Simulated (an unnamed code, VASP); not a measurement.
# Cross-check of MnO2 (1T-MnO2 monolayer) between VASP and the unnamed code, part 2 of 2

Wanted: the spread between two codes on one cell, functional and k mesh. Of the first pair: The structure shown is the start of the unnamed-code relaxation below; VASP solves that cell, so the two are compared at the walk's first step.

VASP 6.6.1 and the unnamed code.

So far: The starting structure; the unnamed code: relaxation, PBE with D3(BJ).

## 3. VASP: single point, PBE with D3(BJ), start cell, pair 1

Level of this step: PBE with D3(BJ), spin-polarised from a ferromagnetic start; plane waves and PAW (O, Mn_pv) (VASP).

The same cell, functional, mesh and smearing now go to VASP, with its own data sets.

Lines of VASP's logs that name or quote its potential files are left out.

INCAR reads:

```
SYSTEM = MnO2
PREC = Accurate
ENCUT = 520
EDIFF = 1E-06
NELM = 200
ISMEAR = -1
SIGMA = 0.05
LREAL = .FALSE.
ALGO = Normal
GGA = PE
IVDW = 12
NBANDS = 22
ISPIN = 2
MAGMOM = 0.05 0.05 2.51
LASPH = .TRUE.
LMAXMIX = 4
LORBIT = 11
LWAVE = .FALSE.
LCHARG = .FALSE.
ISIF = 2
LDIPOL = .TRUE.
IDIPOL = 3
DIPOL = 0.5 0.5 0.5
LVHAR = .TRUE.
GGA_COMPAT = .FALSE.
NELMDL = -8
```

POSCAR reads:

```
MnO2
1.0
    2.7837530000      0.0000000000      0.0000000000
   -1.3918770000      2.4108010000      0.0000000000
    0.0000000000      0.0000000000     35.2407170000
O Mn
2 1
Direct
    0.6666668370      0.3333331951      0.4696272213
    0.3333335222      0.6666668049      0.5303727787
    0.0000000000      0.0000000000      0.5000000142
```

KPOINTS reads:

```
Automatic mesh
0
Gamma
12 12 1
0 0 0
```

Potentials, in the order of the species: O and Mn_pv (PBE family, release 64).

Started as:

```sh
mpirun -np 1 vasp_std
```

Numbers of over 12 decimals in the logs are rounded to 6 here.

Output:

```text
[banner, memory and clock lines left out]
running    1 mpi-ranks, on    1 nodes
 distrk:  each k-point on    1 cores,    1 groups
 distr:  one band on    1 cores,    1 groups

 POSCAR found type information on POSCAR O Mn
 POSCAR found :  2 types and       3 ions
 LDA part: xc-table for (Slater+PW92), standard interpolation
 POSCAR, INCAR and KPOINTS ok, starting setup
 FFT: planning ... GRIDC
 FFT: planning ... GRID_SOFT
 FFT: planning ... GRID
 WAVECAR not read
 entering main loop
       N       E                     dE             d eps       ncg     rms          rms(c)
DAV:   1     0.203393836660E+03    0.20339E+03   -0.12223E+04  2032   0.857E+02
DAV:   2    -0.502340690008E+01   -0.20842E+03   -0.19951E+03  2278   0.240E+02
DAV:   3    -0.306218858920E+02   -0.25598E+02   -0.25445E+02  2060   0.897E+01
DAV:   4    -0.310331620667E+02   -0.41128E+00   -0.41100E+00  1972   0.137E+01
DAV:   5    -0.310384305975E+02   -0.52685E-02   -0.52677E-02  2078   0.159E+00
DAV:   6    -0.310385421478E+02   -0.11155E-03   -0.11155E-03  2032   0.250E-01
DAV:   7    -0.310385464363E+02   -0.42885E-05   -0.42886E-05  2174   0.460E-02
DAV:   8    -0.310385466206E+02   -0.18431E-06   -0.18390E-06  1836   0.866E-03    0.291E+01
DAV:   9    -0.334420799941E+02   -0.24035E+01   -0.16395E+02  2208   0.864E+01    0.462E+01
DAV:  10    -0.238873885500E+02    0.95547E+01   -0.11222E+02  1972   0.818E+01    0.135E+01
DAV:  11    -0.236826790563E+02    0.20471E+00   -0.43940E+00  1924   0.167E+01    0.561E+00
DAV:  12    -0.234867122010E+02    0.19597E+00   -0.15442E+00  2240   0.108E+01    0.280E+00
DAV:  13    -0.233027945647E+02    0.18392E+00   -0.17677E-01  1900   0.267E+00    0.180E+00
DAV:  14    -0.232046129048E+02    0.98182E-01   -0.50467E-02  1984   0.167E+00    0.789E-01
[...]
DAV:  29    -0.236543066113E+02   -0.13095E-03   -0.14594E-06  1472   0.114E-02    0.426E-03
DAV:  30    -0.236543474281E+02   -0.40817E-04   -0.80821E-07  1496   0.680E-03    0.146E-03
DAV:  31    -0.236543592552E+02   -0.11827E-04   -0.12036E-07  1274   0.239E-03    0.976E-04
DAV:  32    -0.236543700635E+02   -0.10808E-04   -0.11753E-07  1448   0.177E-03    0.657E-04
DAV:  33    -0.236543748364E+02   -0.47729E-05   -0.44404E-08  1316   0.105E-03    0.523E-04
DAV:  34    -0.236543764969E+02   -0.16604E-05   -0.19266E-08  1244   0.112E-03    0.247E-04
DAV:  35    -0.236543783130E+02   -0.18161E-05   -0.25998E-08  1410   0.839E-04    0.334E-04
DAV:  36    -0.236543784743E+02   -0.16136E-06   -0.80137E-09  1322   0.416E-04
   1 F= -.23932595E+02 E0= -.23932595E+02  d E =-.144941E-05  mag=     3.0000
```

Parts of OUTCAR (step 3):

```text
ion  position               nearest neighbor table
   1  0.667  0.333  0.470-   3 1.93   3 1.93   3 1.93
   2  0.333  0.667  0.530-   3 1.93   3 1.93   3 1.93
   3  0.000  0.000  0.500-   2 1.93   1 1.93   2 1.93   2 1.93   1 1.93   1 1.93

  LATTYP: Found a hexagonal cell.
 ALAT       =     2.7837530000
 C/A-ratio  =    12.6594266805

 Subroutine GETGRP returns: Found 12 space group operations
 (whereof 12 operations were pure point group operations)

The static configuration has the point symmetry D_3d.

 Found     19 irreducible k-points:

   k-points           NKPTS =     19   k-points in BZ     NKDIM =     19   number of bands    NBANDS=     22

   dimension x,y,z NGX =    24 NGY =   24 NGZ =  270
   dimension x,y,z NGXF=    48 NGYF=   48 NGZF=  540

   ENCUT  =  520.0 eV  38.22 Ry    6.18 a.u.   5.18  5.18 65.52*2*pi/ulx,y,z

   NELECT =      25.0000    total number of electrons

 k-points in reciprocal lattice and weights: Automatic mesh
   0.00000000  0.00000000  0.00000000       0.007
   0.08333333  0.00000000  0.00000000       0.042
   0.16666667  0.00000000  0.00000000       0.042
   0.25000000  0.00000000  0.00000000       0.042
   0.33333333  0.00000000  0.00000000       0.042
   0.41666667  0.00000000  0.00000000       0.042
   0.50000000  0.00000000  0.00000000       0.021
   0.08333333  0.08333333  0.00000000       0.042
   0.16666667  0.08333333  0.00000000       0.083
[...]
0.33333333  0.25000000  0.00000000       0.083
   0.33333333  0.33333333  0.00000000       0.014

 dipolmoment           0.000000      0.000000     -0.000003 electrons x Angstroem

 average (electrostatic) potential at core
       1 -81.4067       2 -81.4068       3 -81.9425

 E-fermi :  -6.1067

 spin component 1
 k-point     1 :       0.0000    0.0000    0.0000
  band No.  band energies     occupation
    ...
     10      -8.6466      1.00000
     11      -8.2500      1.00000
     12      -7.4906      1.00000
     13      -7.4906      1.00000
     14      -6.9098      1.00000
     15      -3.7641      0.00000
     16      -3.7641      0.00000
     17       0.5239      0.00000
     18       1.1612      0.00000
     19       1.4808      0.00000
    ...

 k-point     2 :       0.0833    0.0000    0.0000
  band No.  band energies     occupation
    ...
     10      -8.8553      1.00000
     11      -8.0872      1.00000
     12      -7.6652      1.00000
     13      -7.3276      1.00000
     14      -6.7903      1.00000
     15      -3.9826      0.00000
     16      -3.8024      0.00000
     17       0.7796      0.00000
     18       1.3393      0.00000
     19       1.6624      0.00000
    ...

 k-point     3 :       0.1667    0.0000    0.0000
  band No.  band energies     occupation
    ...
     10      -9.2172      1.00000
     11      -7.8448      1.00000
     12      -7.7908      1.00000
     13      -7.1030      1.00000
     14      -6.6981      0.99999
     15      -4.4297      0.00000
     16      -3.8798      0.00000
     17       1.4519      0.00000
     18       1.8577      0.00000
     19       2.2055      0.00000
    ...

 k-point     4 :       0.2500    0.0000    0.0000
  band No.  band energies     occupation
    ...
     10      -9.4401      1.00000
     11      -7.9782      1.00000
     12      -7.7454      1.00000
     13      -7.0694      1.00000
     14      -6.7588      1.00000
     15      -4.6401      0.00000
     16      -3.9192      0.00000
     17       2.4011      0.00000
     18       2.6948      0.00000
     19       3.1062      0.00000
    ...

 k-point     5 :       0.3333    0.0000    0.0000
  band No.  band energies     occupation
    ...
     10      -9.3424      1.00000
     11      -8.3023      1.00000
     12      -7.9193      1.00000
     13      -7.2848      1.00000
     14      -6.9309      1.00000
     15      -4.4411      0.00000
     16      -3.8886      0.00000
     17       3.5218      0.00000
     18       3.8415      0.00000
     19       4.3601      0.00000
    ...

 k-point     6 :       0.4167    0.0000    0.0000
  band No.  band energies     occupation
    ...
     10      -8.9749      1.00000
     11      -8.6392      1.00000
     12      -8.0860      1.00000
     13      -7.6699      1.00000
     14      -7.1215      1.00000
     15      -4.1481      0.00000
     16      -3.8320      0.00000
     17       4.4461      0.00000
     18       5.2831      0.00000
     19       5.7232      0.00000
    ...

 Edisp (eV)   -0.27822

  Total       1.00606     1.00606    -2.92365    -0.00000     0.00000    -0.00000
  in kB       6.81552     6.81552   -19.80614    -0.00000     0.00000    -0.00000
  external pressure =       -2.06 kB  Pullay stress =        0.00 kB

  energy-cutoff  :      520.00
  volume of cell :      236.50
      direct lattice vectors                 reciprocal lattice vectors
     2.783753000  0.000000000  0.000000000     0.359227273  0.207400022  0.000000000
    -1.391877000  2.410801000  0.000000000     0.000000000  0.414799894  0.000000000
     0.000000000  0.000000000 35.240717000     0.000000000  0.000000000  0.028376267

 POSITION                                       TOTAL-FORCE (eV/Angst)
 -----------------------------------------------------------------------------------
      1.39188      0.80360     16.55000         0.000000     -0.000000      1.341868
      0.00000      1.60720     18.69072        -0.000000      0.000000     -1.341868
      0.00000      0.00000     17.62036         0.000000      0.000000      0.000000
 -----------------------------------------------------------------------------------
    total drift:                               -0.001094     -0.000000     -0.000887

  FREE ENERGIE OF THE ION-ELECTRON SYSTEM (eV)
  ---------------------------------------------------
  free  energy   TOTEN  =       -23.9325952394 eV

  energy  without entropy=      -23.9325937900  energy(sigma->0) =      -23.93259451

 vacuum level on the upper side and lower side of the slab         1.502         1.503

 total charge
# of ion       s       p       d       tot
------------------------------------------
    1        1.587   3.372   0.000   4.959
    2        1.587   3.372   0.000   4.959
    3        0.345   6.447   4.919  11.711
--------------------------------------------------
tot          3.519  13.192   4.919  21.630

 magnetization (x)
# of ion       s       p       d       tot
------------------------------------------
    1        0.004   0.053   0.000   0.057
    2        0.004   0.053   0.000   0.057
    3        0.026   0.033   2.748   2.807
--------------------------------------------------
tot          0.034   0.139   2.748   2.921

[... 6 further parts left out ...]
```

The cell holds one magnetic atom, so no antiferromagnetic order fits into it.

## 4. Comparison

Known differences besides the potentials themselves: VASP starts from the moments at which the unnamed code ended; the unnamed code cuts the interaction across the vacuum, VASP repeats the sheet with a dipole correction (LDIPOL); the data sets hold 27 valence electrons in the unnamed code (on its default PAW (the set named soft_2) files) and 25 in VASP; the cutoff is 420 eV in the unnamed code and 520 eV in VASP. Total energies have different zeros and are not compared.

Forces (eV/Å; atoms numbered as in POSCAR):

| atom | unnamed code x, y, z | VASP x, y, z |
| --- | --- | --- |
| O1 | 0.000, 0.000, 1.444 | 0.000, 0.000, 1.342 |
| O2 | 0.000, 0.000, -1.444 | 0.000, 0.000, -1.342 |
| Mn3 | 0.000, 0.000, 0.000 | 0.000, 0.000, 0.000 |

The forces differ by 48 meV/Å r.m.s., which is 7.6 % of the r.m.s. force of 0.633 eV/Å (both taken over all components). Moments aren't recorded for both runs of this pair, so they may hold unlike magnetic states. Where the cell holds vacuum, a pressure given here is an average over it and none of the material.

## 5. The unnamed code: relaxation, PBE with D3(BJ)

This run makes the geometry at which the two programs are then compared.

The structure compared here is the end of the unnamed-code relaxation.

This is the run of step 2 again, met here at its other cell.

## 6. VASP: single point, PBE with D3(BJ), relaxed cell, pair 2

The same cell, functional, mesh and smearing now go to VASP, with its own data sets.

INCAR is that of step 3.

POSCAR reads:

```
MnO2
1.0
    2.8668472039      0.0000000000      0.0000000000
   -1.4334236019      2.4827625073      0.0000000000
    0.0000000000      0.0000000000     35.2407170856
O Mn
2 1
Direct
    0.6666666667      0.3333333333      0.4727983121
    0.3333333333      0.6666666667      0.5272016879
    0.0000000000      0.0000000000      0.5000000000
```

KPOINTS is that of step 3.

Started as:

```sh
mpirun -np 1 vasp_std
```

Output:

```text
[... set-up lines as in an earlier step ...]
 entering main loop
       N       E                     dE             d eps       ncg     rms          rms(c)
DAV:   1     0.201568151315E+03    0.20157E+03   -0.12062E+04  2032   0.849E+02
DAV:   2    -0.576169173632E+01   -0.20733E+03   -0.19863E+03  2366   0.236E+02
DAV:   3    -0.309767070719E+02   -0.25215E+02   -0.25022E+02  2044   0.882E+01
DAV:   4    -0.314025287885E+02   -0.42582E+00   -0.42562E+00  1940   0.136E+01
[...]
DAV:  34    -0.238446646868E+02   -0.13962E-05   -0.22785E-08  1154   0.716E-04    0.310E-04
DAV:  35    -0.238446657379E+02   -0.10511E-05   -0.14352E-08  1352   0.472E-04    0.221E-04
DAV:  36    -0.238446659606E+02   -0.22268E-06   -0.17864E-08  1316   0.492E-04
   1 F= -.24110062E+02 E0= -.24110061E+02  d E =-.141286E-05  mag=     3.0000
```

OUTCAR, selected parts (step 6):

```text
 Edisp (eV)   -0.26540

  Total       0.25155     0.25155     0.11854     0.00000     0.00000     0.00000
  in kB       1.60678     1.60678     0.75714     0.00000     0.00000     0.00000
  external pressure =        1.32 kB  Pullay stress =        0.00 kB

 POSITION                                       TOTAL-FORCE (eV/Angst)
 -----------------------------------------------------------------------------------
      1.43342      0.82759     16.66175        -0.000000      0.000000     -0.088390
     -0.00000      1.65518     18.57897         0.000000      0.000000      0.088390
      0.00000      0.00000     17.62036         0.000000      0.000000      0.000000
 -----------------------------------------------------------------------------------
    total drift:                               -0.000000      0.000000      0.000000

  FREE ENERGIE OF THE ION-ELECTRON SYSTEM (eV)
  ---------------------------------------------------
  free  energy   TOTEN  =       -24.1100620055 eV

  energy  without entropy=      -24.1100605927  energy(sigma->0) =      -24.11006130

 magnetization (x)
# of ion       s       p       d       tot
------------------------------------------
    1        0.004   0.035   0.000   0.038
    2        0.004   0.035   0.000   0.038
    3        0.031   0.039   2.777   2.846
--------------------------------------------------
tot          0.038   0.108   2.777   2.923

[... 1 part as in an earlier step ...]

[... 2 further parts left out ...]
[key lines of the parts left out:]
E-fermi :  -5.7898
```

## 7. Differences

What differs besides the data sets and the points named for the pairs above, as far as they apply: the data sets hold 27 valence electrons in the unnamed code (on its default PAW (the set named soft_2) files) and 25 in VASP; site moments are counted in spheres of each program's own size. Total energies have different zeros and are not compared.

Compared:

| quantity | unnamed code | VASP | difference |
| --- | --- | --- | --- |
| total moment (μB) | 3.00 | 3.00 | 0.00 |
| moment on Mn3 (μB) | 2.51 | 2.85 | -0.34 |

Forces (eV/Å; atoms numbered as in POSCAR):

| atom | unnamed code x, y, z | VASP x, y, z |
| --- | --- | --- |
| O1 | 0.000, 0.000, 0.000 | 0.000, 0.000, -0.088 |
| O2 | 0.000, 0.000, 0.000 | 0.000, 0.000, 0.088 |
| Mn3 | 0.000, 0.000, 0.000 | 0.000, 0.000, 0.000 |

The forces differ by 42 meV/Å r.m.s., where the r.m.s. force is 0.000 eV/Å in the unnamed code and 0.042 eV/Å in VASP: the atoms lie near their places of rest in the unnamed code, so a percentage would say little (all taken over all components). Where the cell holds vacuum, a pressure given here is an average over it and none of the material.

## 8. Summary of results

| Item | Value |
| --- | --- |
| r.m.s. force difference (single point, PBE with D3(BJ), start cell, pair 1) | 7.6 % of the r.m.s. force |
| r.m.s. force difference (single point, PBE with D3(BJ), relaxed cell, pair 2) | 42 meV/Å |

What this shows: The r.m.s. force difference is 42 meV/Å (single point, PBE with D3(BJ), relaxed cell, pair 2), beyond the 12 meV/Å picked in this series as the mark of a large difference. The data sets hold unlike numbers of valence electrons (27 in the unnamed code and 25 in VASP), so part of the differences may come from the potentials. What causes the difference of the single point, PBE with D3(BJ), start cell, pair 1 pair stays open here. What causes the difference of the single point, PBE with D3(BJ), relaxed cell, pair 2 pair stays open here. How closely two codes agree says nothing of how well the functional describes the real material.

[Lines on the potential files, build, host, timing and source positions are cut from VASP's logs without a mark.]

[Logs are printed without paths, hosts, clocks, repeated set-up lines and the standing remarks that a program may print on its own settings, such as how far it seeks lower states.]

[Hosts, paths, dates, database ids (printed as entryN), source tags and the programs' standing remarks are cut or masked in the printed files.]

[VASP runs that did not converge can be left out without a line of their own.]
